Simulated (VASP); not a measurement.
Given:

```
CELL_PARAMETERS angstrom
      0.00000     2.28613     2.24131
      2.28613     0.00000     2.24131
      2.28613     2.28613     0.00000
ATOMIC_POSITIONS crystal
  Nb 0.00000 0.00000 0.00000
  C  0.50000 0.50000 0.50000
```

The numbers are results of PBE GGA, VASP's PBE PAW potentials (set 64) (plane waves; VASP), not measurements. Numerical set-up: 600 eV cut-off, 14×14×14 Γ-centred mesh, first-order Methfessel-Paxton smearing of 0.10 eV, potentials Nb_sv C.

Task: Give the stress tensor in GPa (positive for a compressed cell).

Result: 
```
-13.88    0.00    0.00
  0.00  -13.88    0.00
  0.00    0.00   -4.61
```
The pressure is its mean diagonal, -10.79 GPa.

The compound is NbC in the rock salt structure. This cell was strained or had an atom moved on purpose. The electron count is odd and the run is not spin-polarised, which forces a metal. VASP warned that the highest band is occupied, so more bands are needed.
